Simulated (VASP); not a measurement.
# Li2Pd (P6/mmm) in VASP: further runs

The runs below take Li2Pd through relaxation of cell and atoms, with PBEsol.

All numbers are computed with VASP 6.6.1; they aren't measurements. Logs are shortened: lines on timing, memory, paths and dates and some standing lists are left out, and cuts for length are marked.

## Step 1: The cell of the first run

Symmetry: P6/mmm, No. 191, hexagonal system. The conventional cell has a = 3.530 Å, b = 3.530 Å, c = 3.883 Å, α = 90.00°, β = 90.00°, γ = 120.00°. Within 3.7 Å of Pd (site symmetry 6/mmm) lie 12 Li at 2.81 Å and 6 Pd at 3.53 Å. Within 2.7 Å of Li (site symmetry -6m2) lie 3 Li at 2.04 Å.

## Step 2: Relaxation of cell and atoms, PBEsol

File INCAR:

```
PREC = Accurate
ENCUT = 600
EDIFF = 1E-6
ISMEAR = -1
SIGMA = 0.1
LREAL = False
LASPH = True
NELM = 60
ALGO = Normal
ISIF = 3
LWAVE = False
LCHARG = False
GGA = PS
IBRION = 2
NSW = 80
EDIFFG = -0.03
```

File KPOINTS:

```
regular mesh
0
Gamma
  7 7 5
```

File POSCAR:

```
Li2Pd
1.0
    3.5300000000      0.0000000000      0.0000000000
   -1.7650000000      3.0570696754      0.0000000000
    0.0000000000      0.0000000000      3.8830000000
Pd Li
1 2
Direct
    0.0000000000      0.0000000000      0.0000000000
    0.3333333333      0.6666666667      0.5000000000
    0.6666666667      0.3333333333      0.5000000000
```

Potentials or basis: VASP PAW PBE potentials, release 64 (Pd, Li_sv).

Run with:

```
$ cat potpaw_PBE.64/Pd/POTCAR potpaw_PBE.64/Li_sv/POTCAR > POTCAR
$ mpirun -np 1 vasp_std > vasp.out
```

OUTCAR:

```text
PREC = Accurate
   ENCUT = 600
   EDIFF = 1E-6
   ISMEAR = -1
   LREAL = False
   LASPH = True
   NELM = 60
   ISIF = 3
   GGA = PS
   IBRION = 2
   NSW = 80
   EDIFFG = -0.03

 ion  position               nearest neighbor table
   1  0.000  0.000  0.000-   2 2.81   3 2.81   2 2.81   3 2.81   3 2.81   3 2.81   2 2.81   2 2.81
                             3 2.81   3 2.81   2 2.81   2 2.81
   2  0.333  0.667  0.500-   3 2.04   3 2.04   3 2.04   1 2.81   1 2.81   1 2.81   1 2.81   1 2.81
                             1 2.81
   3  0.667  0.333  0.500-   2 2.04   2 2.04   2 2.04   1 2.81   1 2.81   1 2.81   1 2.81   1 2.81
                             1 2.81

  LATTYP: Found a hexagonal cell.
 ALAT       =     3.5300000000
 C/A-ratio  =     1.1000000000

  Lattice vectors:

 A1 = (   3.5300000000,   0.0000000000,   0.0000000000)
 A2 = (  -1.7650000000,   3.0570696754,   0.0000000000)
 A3 = (   0.0000000000,   0.0000000000,   3.8830000000)

Analysis of symmetry for initial positions (statically):
=====================================================================
 Subroutine PRICEL returns:
 Original cell was already a primitive cell.

 Routine SETGRP: Setting up the symmetry group for a
 hexagonal supercell.

 Subroutine GETGRP returns: Found 24 space group operations
 (whereof 24 operations were pure point group operations)
 out of a pool of 24 trial point group operations.

The static configuration has the point symmetry D_6h.

Analysis of symmetry for dynamics (positions and initial velocities):
=====================================================================
 Subroutine PRICEL returns:
 Original cell was already a primitive cell.

 Routine SETGRP: Setting up the symmetry group for a
 hexagonal supercell.

 Subroutine GETGRP returns: Found 24 space group operations
 (whereof 24 operations were pure point group operations)
 out of a pool of 24 trial point group operations.

The dynamic configuration has the point symmetry D_6h.

 Subroutine INISYM returns: Found 24 space group operations
 (whereof 24 operations are pure point group operations),
 and found     1 'primitive' translations

----------------------------------------------------------------------------------------

                                     Primitive cell

  volume of cell :      41.9032

  direct lattice vectors                    reciprocal lattice vectors
     3.530000000  0.000000000  0.000000000     0.283286119  0.163555317  0.000000000
    -1.765000000  3.057069675  0.000000000     0.000000000  0.327110634  0.000000000
     0.000000000  0.000000000  3.883000000     0.000000000  0.000000000  0.257532835

  length of vectors
     3.530000000  3.530000000  3.883000000     0.327110634  0.327110634  0.257532835

  position of ions in fractional coordinates (direct lattice)
     0.000000000  0.000000000  0.000000000
     0.333333333  0.666666667  0.500000000
     0.666666667  0.333333333  0.500000000

  ion indices of the primitive-cell ions
   primitive index   ion index
                 1           1
                 2           2
                 3           3

----------------------------------------------------------------------------------------

 KPOINTS: regular mesh

Automatic generation of k-mesh.
 Grid dimensions read from file:
 generate k-points for:    7    7    5

 Generating k-lattice:

  Cartesian coordinates                     Fractional coordinates (reciprocal lattice)
     0.040469446  0.023365045  0.000000000     0.142857143  0.000000000  0.000000000
     0.000000000  0.046730091  0.000000000     0.000000000  0.142857143  0.000000000
     0.000000000  0.000000000  0.051506567     0.000000000  0.000000000  0.200000000

  Length of vectors
     0.046730091  0.046730091  0.051506567

  Shift w.r.t. Gamma in fractional coordinates (k-lattice)
     0.000000000  0.000000000  0.000000000

 Subroutine IBZKPT returns following result:
 ===========================================

 Found     24 irreducible k-points:

 Following reciprocal coordinates:
            Coordinates               Weight
  0.000000  0.000000  0.000000      1.000000
  0.142857  0.000000  0.000000      6.000000
  0.285714  0.000000  0.000000      6.000000
  0.428571 -0.000000  0.000000      6.000000
  0.142857  0.142857  0.000000      6.000000
  0.285714  0.142857  0.000000     12.000000
[... 16 lines left out ...]
  0.428571  0.142857  0.400000     12.000000
  0.285714  0.285714  0.400000     12.000000
   k-points           NKPTS =     24   k-points in BZ     NKDIM =     24   number of bands    NBANDS=     12
   number of dos      NEDOS =    301   number of ions     NIONS =      3
   total plane-waves  NPLWV =  25088
   dimension x,y,z NGX =    28 NGY =   28 NGZ =   32
   dimension x,y,z NGXF=    56 NGYF=   56 NGZF=   64
   ions per type =               1   2
   NGX,Y,Z   is equivalent  to a cutoff of  13.19, 13.19, 13.70 a.u.
   NGXF,Y,Z  is equivalent  to a cutoff of  26.37, 26.37, 27.40 a.u.
 SYSTEM =  unknown system
   PREC   = accura    normal or accurate (medium, high low for compatibility)
   ISTART =      0    job   : 0-new  1-cont  2-samecut
   ICHARG =      2    charge: 1-file 2-atom 10-const
   ISPIN  =      1    spin polarized calculation?
   LNONCOLLINEAR =      F non collinear calculations
   LSORBIT =      F    spin-orbit coupling
   LASPH  =      T    aspherical Exc in radial PAW
   ENCUT  =  600.0 eV  44.10 Ry    6.64 a.u.   7.05  7.05  7.76*2*pi/ulx,y,z
   NELM   =     60;   NELMIN=  2; NELMDL= -5     # of ELM steps
   EDIFF  = 0.1E-05   stopping-criterion for ELM
   LREAL  =      F    real-space projection
   EDIFFG = -.3E-01   stopping-criterion for IOM
   NSW    =     80    number of steps for IOM
   IBRION =      2    ionic relax: 0-MD 1-quasi-New 2-CG
   NFREE  =      1    steps in history (QN), initial steepest desc. (CG)
   ISIF   =      3    stress and relaxation
   ISYM   =      2    0-nonsym 1-usesym 2-fastsym
   POTIM  = 0.5000    time-step for ionic-motion
   TEBEG  =    0.0;   TEEND  =   0.0 temperature during run
   PSTRESS=    0.0 pullay stress
   NELECT =      16.0000    total number of electrons
   NUPDOWN=      -1.0000    fix difference up-down
   EMIN   =  10.00;   EMAX   =-10.00  energy-range for DOS
   EFERMI =   0.00;   METHOD = LEGACY
   ISMEAR =    -1;   SIGMA  =   0.10  broadening in eV -4-tet -1-fermi 0-gaus
   EFERMI_NEDOS =   21; number of points for ismear=-14 and -15
   IALGO  =     38    algorithm
   IMIX   =      4    mixing-type and parameters
     AMIX     =   0.40;   BMIX     =  1.00
     AMIX_MAG =   1.60;   BMIX_MAG =  1.00
  volume/ion in A,a.u.               =      13.97        94.26
  Fermi-wavevector in a.u.,A,eV,Ry     =   1.187679  2.244388 19.192120  1.410581
  Thomas-Fermi vector in A             =   2.323825
   LORBIT       =      0    0 simple, 1 ext, 2 COOP (PROOUT), +10 PAW based schemes
   GGA     = PS    functional components
   LHFCALC =     F    Hartree Fock is set to
   AEXX    =    0.0000 exact exchange contribution
   IVDW    =     0    specifies the selected vdW correction
   LEPSILON=     F    determine dielectric tensor
   LRPA    =     F    only Hartree local field effects (RPA)
 conjugate gradient relaxation of ions
 non-spin polarized calculation
  energy-cutoff  :      600.00
  volume of cell :       41.90
 maximum number of plane-waves:      1413
   NGX = 15   NGY = 15   NGZ = 15

--------------------------------------- Ionic step        1  -------------------------------------------

 number of electron      15.9999996 magnetization

 Free energy of the ion-electron system (eV)
  ---------------------------------------------------
  ext. energy  EPLUGINS =         0.00000000
  ---------------------------------------------------
  free energy    TOTEN  =        -9.50453544 eV

  energy without entropy =       -9.45761311  energy(sigma->0) =       -9.48107428

------------------------ aborting loop because EDIFF is reached ----------------------------------------

  FORCE on cell =-STRESS in cart. coord.  units (eV):
  Direction    XX          YY          ZZ          XY          YZ          ZX
  --------------------------------------------------------------------------------------
  -------------------------------------------------------------------------------------
  Total        0.7153638      0.7153638     -4.1054061     -0.0000000     -0.0000000      0.0000000
  in kB       27.3520635     27.3520635   -156.9709433     -0.0000000     -0.0000000      0.0000000
  external PRESSURE =     -34.0889388 kB  Pullay stress =       0.0000000 kB
[... 92 lines left out ...]
  FREE ENERGIE OF THE ION-ELECTRON SYSTEM (eV)
  ---------------------------------------------------
  free  energy   TOTEN  =       -10.4088725918 eV

  energy  without entropy=      -10.3842889652  energy(sigma->0) =      -10.39658078

[... ionic steps 4 to 8 ...]

--------------------------------------- Ionic step        9  -------------------------------------------

 number of electron      15.9999986 magnetization

------------------------ aborting loop because EDIFF is reached ----------------------------------------

  FORCE on cell =-STRESS in cart. coord.  units (eV):
  Direction    XX          YY          ZZ          XY          YZ          ZX
  --------------------------------------------------------------------------------------
  -------------------------------------------------------------------------------------
  Total        1.1264292      1.1264292      2.4828415      0.0000000     -0.0000000      0.0000000
  in kB       48.6260551     48.6260551    107.1800913      0.0000000     -0.0000000      0.0000000
  external PRESSURE =      68.1440672 kB  Pullay stress =       0.0000000 kB
[... 59 lines left out ...]
  energy  without entropy=      -10.7011330891  energy(sigma->0) =      -10.72412947

--------------------------------------- Ionic step       11  -------------------------------------------

 number of electron      15.9999997 magnetization

 Free energy of the ion-electron system (eV)
  ---------------------------------------------------
  ext. energy  EPLUGINS =         0.00000000
  ---------------------------------------------------
  free energy    TOTEN  =       -10.75252966 eV

  energy without entropy =      -10.70730363  energy(sigma->0) =      -10.72991664

 E-fermi :   4.5993     XC(G=0): -10.1122

 val. band max:        4.4861838996   @ k =   0.2857   0.1429   0.4000
 cond. band min:       4.6012531210   @ k =   0.4286   0.1429   0.2000
 fundamental gap:      0.1150692214
 Fermi energy:         4.5992759408

 k-point     1 :       0.0000    0.0000    0.0000
  band No.  band energies     occupation
      1     -40.4081      2.00000
      2     -40.2837      2.00000
      3      -0.5163      2.00000
      4       1.0792      2.00000
      5       1.7208      2.00000
      6       1.7208      2.00000
      7       3.5905      1.99992
      8       3.5905      1.99992
      9       9.1574      0.00000
     10       9.1574      0.00000
     11      10.5445      0.00000
     12      10.5445      0.00000
[... 373 lines left out ...]
  FREE ENERGIE OF THE ION-ELECTRON SYSTEM (eV)
  ---------------------------------------------------
  free  energy   TOTEN  =       -10.7525296559 eV

  energy  without entropy=      -10.7073036334  energy(sigma->0) =      -10.72991664

 reached required accuracy - stopping structural energy minimisation
```

Wall time 72 s (1 thread of Intel Xeon Platinum 8488C (Sapphire Rapids), shared host); peak memory 0.18 GiB.

Results:

* Free energy: -10.7525 eV
* Relaxed volume: 13.49 Å³/atom
* Relaxed cell: a = 4.134 Å, b = 4.134 Å, c = 2.735 Å, α = 90.00°, β = 90.00°, γ = 120.00°
* Space group after relaxing (to 0.1 Å): P6/mmm (No. 191)
* Energy gained by relaxing: 416.0 meV/atom
* Ionic steps: 11
* Pressure after relaxing: -0.2 GPa
* Band gap on the k mesh: zero (bands 8 and 9 overlap by 1.36 eV)

The path:
| step | energy change (eV) | largest force (eV/Å) | pressure (GPa) | volume (Å³) |
| --- | --- | --- | --- | --- |
| 1 | 0.0000 | 0.0000 | -3.41 | 41.90 |
| 2 | -0.2956 | 0.0000 | -1.40 | 40.04 |
| 3 | -0.9043 | 0.0000 | 8.05 | 34.83 |
| 4 | -0.8710 | 0.0000 | 16.91 | 32.55 |
| 5 | -0.9223 | 0.0000 | 11.35 | 33.84 |
| 6 | -1.0969 | 0.0000 | 8.84 | 35.26 |
| 7 | -1.0451 | 0.0000 | 6.29 | 38.47 |
| 8 | -1.1739 | 0.0000 | 7.09 | 36.77 |
| 9 | -1.1731 | 0.0000 | 6.81 | 37.11 |
| 10 | -1.2426 | 0.0000 | 1.61 | 39.42 |
| 11 | -1.2480 | 0.0000 | -0.24 | 40.48 |

Final structure:
```
Pd Li
1.0
     4.13444    0.00000    0.00000
    -2.06722    3.58053    0.00000
     0.00000    0.00000    2.73473
Pd Li
1 2
Direct
  0.00000 0.00000 0.00000
  0.33333 0.66667 0.50000
  0.66667 0.33333 0.50000
```

Caveat: the cutoff is under 1.25 times the usual one of these potentials, so pressure, stress and relaxed cells hold a basis-set (Pulay) error; a cell axis changed by over 15 % at a fixed basis, so the end point is rough; the PAW data sets were made with another functional, which shifts forces and pressure a little.

## Step 3: Relaxation of cell and atoms, PBEsol

This run uses another cell than the first one, of 13.64 Å³/atom.

File INCAR:

```
PREC     = Accurate       # precision mode
ENCUT    = 600            # plane-wave cutoff, eV
EDIFF    = 1E-7           # SCF threshold, eV
ISMEAR   = -1             # smearing method
SIGMA    = 0.1            # smearing width, eV
LREAL    = False          # projectors in reciprocal space
LASPH    = True           # aspherical terms in the spheres
NELM     = 80             # most SCF steps
ALGO     = Normal         # electronic algorithm
ISIF     = 3              # what is computed and relaxed
LWAVE    = False          # write WAVECAR
LCHARG   = False          # write CHGCAR
GGA      = PS             # functional
IBRION   = 2              # ionic algorithm
NSW      = 80             # ionic steps
EDIFFG   = -0.03          # ionic threshold
```

File KPOINTS:

```
regular mesh
0
Gamma
  6 6 8
```

File POSCAR:

```
Li2Pd
1.0
    4.1679059772      0.0000000000      0.0000000000
   -2.0839529886      3.6095124569      0.0000000000
    0.0000000000      0.0000000000      2.7192805483
Pd Li
1 2
Direct
    0.0000000000      0.0000000000      0.0000000000
    0.3333333333      0.6666666667      0.5000000000
    0.6666666667      0.3333333333      0.5000000000
```

Potentials or basis: VASP PAW PBE potentials, release 64 (Pd, Li_sv).

Run with:

```
$ cat potpaw_PBE.64/Pd/POTCAR potpaw_PBE.64/Li_sv/POTCAR > POTCAR
$ mpirun -np 1 vasp_std > vasp.out
```

It took 32 s on 1 thread of Intel Xeon Platinum 8488C (Sapphire Rapids), shared host; peak memory 0.19 GiB.

The run converged. Its results:

- Free energy: -10.8997 eV
- Relaxed volume: 13.46 Å³/atom
- Relaxed cell: a = 4.160 Å, b = 4.160 Å, c = 2.694 Å, α = 90.00°, β = 90.00°, γ = 120.00°
- Space group after relaxing (to 0.1 Å): P6/mmm (No. 191)
- Energy gained by relaxing: 0.8 meV/atom
- Ionic steps: 3
- Pressure after relaxing: 0.0 GPa
- Band gap on the k mesh: zero (bands 8 and 9 overlap by 2.50 eV)

Stress tensor (GPa, compression positive):
```
 0.07  0.00  0.00
 0.00  0.07  0.00
 0.00  0.00 -0.02
```

Step by step:
| step | energy change (eV) | largest force (eV/Å) | pressure (GPa) | volume (Å³) |
| --- | --- | --- | --- | --- |
| 1 | 0.0000 | 0.0000 | -0.83 | 40.91 |
| 2 | -0.0021 | 0.0000 | -0.17 | 40.49 |
| 3 | -0.0023 | 0.0000 | 0.04 | 40.37 |

Final structure:
```yaml
crystal:
  lattice:
    - [4.15954, 0.00000, 0.00000]
    - [-2.07977, 3.60227, 0.00000]
    - [0.00000, 0.00000, 2.69437]
  atoms:
    - { symbol: Pd, position: [0.00000, 0.00000, 0.00000] }
    - { symbol: Li, position: [0.33333, 0.66667, 0.50000] }
    - { symbol: Li, position: [0.66667, 0.33333, 0.50000] }
```

Levels at points of the mesh, in eV from the Fermi level:
```tsv
k point	band 4	band 5	band 6	band 7	band 8	band 9	band 10	band 11	band 12
(0.00, 0.00, 0.00)	-3.61	-2.90	-2.90	-0.94	-0.94	4.44	4.44	5.86	5.86
(0.50, 0.00, 0.00)	-3.27	-2.09	-1.68	-1.59	-1.04	-0.96	0.96	7.47	12.91
(0.00, 0.00, 0.50)	-3.12	-3.12	-2.04	-2.04	0.88	1.96	6.81	6.81	7.64
(0.50, 0.00, 0.50)	-3.33	-2.51	-1.67	-0.97	0.76	1.45	4.11	7.15	7.35
```

Caveat: the cutoff is under 1.25 times the usual one of these potentials, so pressure, stress and relaxed cells hold a basis-set (Pulay) error; the PAW data sets were made with another functional, which shifts forces and pressure a little.

The gap in the log of VASP goes by the Fermi energy; the results here count the filled bands.